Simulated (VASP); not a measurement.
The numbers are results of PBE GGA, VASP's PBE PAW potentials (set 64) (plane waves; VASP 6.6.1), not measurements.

Input for VASP

File POSCAR:
```
HgSe
1
    0.0000000000     3.1008000000     3.1008000000
    3.1008000000     0.0000000000     3.1008000000
    3.1008000000     3.1008000000     0.0000000000
Hg Se
1 1
Direct
  0.0000000000   0.0000000000   0.0000000000
  0.2500000000   0.2500000000   0.2500000000
```

**KPOINTS**
```
Automatic mesh
0
Gamma
7 7 7
0 0 0
```

INCAR:
```
SYSTEM = HgSe
PREC = Accurate
ENCUT = 400
EDIFF = 1E-6
NELM = 100
ALGO = Normal
LREAL = .FALSE.
LASPH = .TRUE.
ISMEAR = 0
SIGMA = 0.05
GGA = PE
LMAXMIX = 6
LWAVE = .FALSE.
LCHARG = .FALSE.
ISIF = 2
```

POTCAR, in this order: Hg Se (PBE.64 set). Program: vasp_std.

The resulting files:

### OSZICAR
```
       N       E                     dE             d eps       ncg     rms          rms(c)
DAV:   1     0.100544116248E+03    0.10054E+03   -0.73408E+03   520   0.985E+02
DAV:   2    -0.304181068531E+00   -0.10085E+03   -0.96279E+02   590   0.260E+02
DAV:   3    -0.436393897622E+01   -0.40598E+01   -0.40413E+01   630   0.539E+01
DAV:   4    -0.438260228581E+01   -0.18663E-01   -0.18662E-01   575   0.382E+00
DAV:   5    -0.438270989231E+01   -0.10761E-03   -0.10761E-03   605   0.270E-01    0.732E+00
DAV:   6    -0.408672129156E+01    0.29599E+00   -0.62420E-01   757   0.119E+01    0.574E+00
DAV:   7    -0.407757680345E+01    0.91445E-02   -0.12554E-01   560   0.290E+00    0.261E+00
DAV:   8    -0.407687944585E+01    0.69736E-03   -0.15110E-02   550   0.175E+00    0.208E-01
DAV:   9    -0.407672198623E+01    0.15746E-03   -0.21112E-03   610   0.716E-01    0.780E-02
DAV:  10    -0.407672365863E+01   -0.16724E-05   -0.19807E-04   545   0.205E-01    0.325E-02
DAV:  11    -0.407674064766E+01   -0.16989E-04   -0.53477E-05   555   0.838E-02    0.132E-02
DAV:  12    -0.407673830751E+01    0.23402E-05   -0.12659E-05   565   0.544E-02    0.508E-03
DAV:  13    -0.407673860627E+01   -0.29876E-06   -0.17124E-06   471   0.873E-03
   1 F= -.40767386E+01 E0= -.40766262E+01  d E =-.224872E-03
```

OUTCAR:
```
------------------------ aborting loop because EDIFF is reached ----------------------------------------
  FORCE on cell =-STRESS in cart. coord.  units (eV):
  Direction    XX          YY          ZZ          XY          YZ          ZX
  --------------------------------------------------------------------------------------
  Total        0.5616995      0.5616995      0.5616995      0.0000000      0.0000000      0.0000000
  in kB       15.0925762     15.0925762     15.0925762      0.0000000      0.0000000      0.0000000
  external PRESSURE =      15.0925762 kB  Pullay stress =       0.0000000 kB
  volume of cell :       59.63
      direct lattice vectors                 reciprocal lattice vectors
     0.000000000  3.100800000  3.100800000    -0.161248710  0.161248710  0.161248710
     3.100800000  0.000000000  3.100800000     0.161248710 -0.161248710  0.161248710
     3.100800000  3.100800000  0.000000000     0.161248710  0.161248710 -0.161248710
  FREE ENERGIE OF THE ION-ELECTRON SYSTEM (eV)
  ---------------------------------------------------
  free  energy   TOTEN  =        -4.0767386063 eV

  energy  without entropy=       -4.0765137338  energy(sigma->0) =       -4.07662617
```
(Selected blocks of OUTCAR.)

OUTCAR:
```
 val. band max:        1.2044569695   @ k =   0.0000   0.0000   0.0000

 cond. band min:       1.8744112410   @ k =   0.1429   0.0000   0.0000


 Fermi energy:         1.2196854790

 k-point     1 :       0.0000    0.0000    0.0000
  band No.  band energies     occupation
      1     -11.8617      2.00000
      2      -5.6326      2.00000
      3      -5.6326      2.00000
      4      -5.6326      2.00000
      5      -4.9853      2.00000
      6      -4.9853      2.00000
      7       0.1932      2.00000
      8       1.2045      1.33333
      9       1.2045      1.33333
     10       1.2045      1.33333
     11       6.7634      0.00000
     12       6.7634      0.00000
     13       6.7634      0.00000

 k-point     2 :       0.1429    0.0000    0.0000
  band No.  band energies     occupation
      1     -11.7870      2.00000
      2      -5.5982      2.00000
      3      -5.5982      2.00000
      4      -5.5905      2.00000
      5      -4.9873      2.00000
      6      -4.9873      2.00000
      7      -0.8113      2.00000
      8       1.0246      2.00000
      9       1.0246      2.00000
     10       1.8744      0.00000
     11       6.3811      0.00000
     12       7.0154      0.00000
     13       7.0154      0.00000

 k-point     3 :       0.2857    0.0000    0.0000
  band No.  band energies     occupation
      1     -11.6133      2.00000
      2      -5.5291      2.00000
      3      -5.5291      2.00000
      4      -5.3860      2.00000
      5      -4.9775      2.00000
      6      -4.9775      2.00000
      7      -2.2979      2.00000
      8       0.6534      2.00000
      9       0.6534      2.00000
     10       2.2917      0.00000
     11       6.7828      0.00000
     12       7.3928      0.00000
     13       7.3928      0.00000

 k-point     4 :       0.4286    0.0000    0.0000
  band No.  band energies     occupation
      1     -11.4683      2.00000
      2      -5.4862      2.00000
      3      -5.4862      2.00000
...
```

Unless said otherwise, spin-orbit coupling is left out, though it shifts the bands of the heavy elements here.

The compound is HgSe in the zinc blende structure. The cell was not relaxed at this level.
